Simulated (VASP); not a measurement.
Input for VASP

**INCAR**
```
SYSTEM = CdF2
PREC = Accurate
ENCUT = 520
EDIFF = 1E-6
NELM = 100
ALGO = Normal
LREAL = .FALSE.
LASPH = .TRUE.
ISMEAR = 0
SIGMA = 0.05
GGA = PE
LMAXMIX = 4
LWAVE = .FALSE.
LCHARG = .FALSE.
ISIF = 2
IBRION = 2
NSW = 2
EDIFFG = -0.01
```

File KPOINTS:
```
Automatic mesh
0
Gamma
5 5 5
0 0 0
```

POSCAR:
```
CdF2
1
    0.0000000000     2.7489000000     2.7489000000
    2.7489000000     0.0000000000     2.7489000000
    2.7489000000     2.7489000000     0.0000000000
Cd F
1 2
Direct
 -0.0127323657   0.0127323657   0.0309214595
  0.2500000000   0.2500000000   0.2500000000
  0.7500000000   0.7500000000   0.7500000000
```

POTCAR, in this order: Cd F (PBE.64 set). Program: vasp_std.

Output of the run:

standard output:
```
 POSCAR found type information on POSCAR CdF
 POSCAR found :  2 types and       3 ions
 Reading from existing POTCAR
 Reading from existing POTCAR
 LDA part: xc-table for (Slater+PW92), standard interpolation
 POSCAR, INCAR and KPOINTS ok, starting setup
 WAVECAR not read
 entering main loop
       N       E                     dE             d eps       ncg     rms          rms(c)
DAV:   1     0.204785255791E+03    0.20479E+03   -0.15815E+04  1334   0.155E+03
DAV:   2    -0.333792564330E+01   -0.20812E+03   -0.20256E+03  1458   0.385E+02
DAV:   3    -0.126234668285E+02   -0.92855E+01   -0.92648E+01  1453   0.912E+01
DAV:   4    -0.126716033207E+02   -0.48136E-01   -0.48128E-01  1516   0.662E+00
DAV:   5    -0.126717819012E+02   -0.17858E-03   -0.17858E-03  1454   0.360E-01    0.987E+00
DAV:   6    -0.108444017417E+02    0.18274E+01   -0.54880E+00  1716   0.471E+01    0.706E+00
DAV:   7    -0.108906715519E+02   -0.46270E-01   -0.96557E-01  1332   0.104E+01    0.407E+00
DAV:   8    -0.108813955737E+02    0.92760E-02   -0.19574E-01  1418   0.435E+00    0.800E-01
DAV:   9    -0.108700423264E+02    0.11353E-01   -0.50986E-02  1547   0.270E+00    0.102E-01
DAV:  10    -0.108706237528E+02   -0.58143E-03   -0.35902E-03  1342   0.773E-01    0.128E-01
DAV:  11    -0.108707261162E+02   -0.10236E-03   -0.22553E-04  1565   0.183E-01    0.513E-02
DAV:  12    -0.108707575170E+02   -0.31401E-04   -0.10315E-04  1333   0.924E-02    0.184E-02
DAV:  13    -0.108707594751E+02   -0.19580E-05   -0.58259E-06  1593   0.212E-02    0.560E-03
DAV:  14    -0.108707595233E+02   -0.48258E-07   -0.10046E-06  1021   0.141E-02
   1 F= -.10870760E+02 E0= -.10870760E+02  d E =-.108708E+02
 curvature:   0.00 expect dE= 0.000E+00 dE for cont linesearch  0.000E+00
 trial: gam= 0.00000 g(F)=  0.226E-01 g(S)=  0.000E+00 ort = 0.000E+00 (trialstep = 0.100E+01)
 search vector abs. value=  0.226E-01
 bond charge predicted
       N       E                     dE             d eps       ncg     rms          rms(c)
DAV:   1    -0.108803210427E+02   -0.95616E-02   -0.10232E+01  1326   0.269E+01    0.446E-01
DAV:   2    -0.108896282332E+02   -0.93072E-02   -0.10854E-01  1424   0.309E+00    0.206E-01
DAV:   3    -0.108895210887E+02    0.10714E-03   -0.56950E-04  1564   0.293E-01    0.111E-01
DAV:   4    -0.108894858413E+02    0.35247E-04   -0.12600E-04  1400   0.131E-01    0.428E-02
DAV:   5    -0.108894913409E+02   -0.54995E-05   -0.39265E-05  1388   0.594E-02    0.108E-02
DAV:   6    -0.108894917614E+02   -0.42051E-06   -0.31224E-06  1350   0.191E-02
   2 F= -.10889492E+02 E0= -.10889492E+02  d E =-.187322E-01
 trial-energy change:   -0.018732  1 .order   -0.018790   -0.022628   -0.014952
 step:   3.2862(harm=  2.9477)  dis= 0.03997  next Energy=   -10.905894 (dE=-0.351E-01)
```

### OUTCAR
```
------------------------ aborting loop because EDIFF is reached ----------------------------------------
  FORCE on cell =-STRESS in cart. coord.  units (eV):
  Direction    XX          YY          ZZ          XY          YZ          ZX
  --------------------------------------------------------------------------------------
  Total       -0.0265375      0.0187131      0.0282012      0.0517768      0.0000000      0.0000000
  in kB       -1.0234434      0.7216872      1.0876062      1.9968204      0.0000000      0.0000000
  external PRESSURE =       0.2619500 kB  Pullay stress =       0.0000000 kB
  volume of cell :       41.54
      direct lattice vectors                 reciprocal lattice vectors
     0.000000000  2.748900000  2.748900000    -0.181890938  0.181890938  0.181890938
     2.748900000  0.000000000  2.748900000     0.181890938 -0.181890938  0.181890938
     2.748900000  2.748900000  0.000000000     0.181890938  0.181890938 -0.181890938
 POSITION                                       TOTAL-FORCE (eV/Angst)
 -----------------------------------------------------------------------------------
      0.09567      2.78785      2.74890        -0.344447     -0.139143      0.000000
      1.38661      1.37997      1.37768         0.172223      0.069572      0.011925
      4.13551      4.12887      4.12012         0.172223      0.069572     -0.011925
 -----------------------------------------------------------------------------------
    total drift:                               -0.001101     -0.000280      0.000000
  FREE ENERGIE OF THE ION-ELECTRON SYSTEM (eV)
  ---------------------------------------------------
  free  energy   TOTEN  =       -10.8894917614 eV

  energy  without entropy=      -10.8894917614  energy(sigma->0) =      -10.88949176
```
(Selected blocks of OUTCAR.)

Task: Read the log: what went wrong, and how is it fixed?

Result: The cause: NSW is too small for the relaxation to finish. Convergence was not reached. Against the sound run, the energy per atom (σ→0) rises by 0.006 eV/atom; the pressure increases by 0.36 GPa; the largest force rises by 0.367 eV/Å; the band gap hardly moves. To mend it, set NSW = 40.

The mended run (PBE GGA, plane waves, VASP's PBE PAW potentials (set 64)) converges, and its OSZICAR ends with
```
   8 F= -.10906132E+02 E0= -.10906132E+02  d E =-.134761E-04
```

The compound is CdF2 in the fluorite structure. In the starting cell atoms are displaced from their ideal sites.
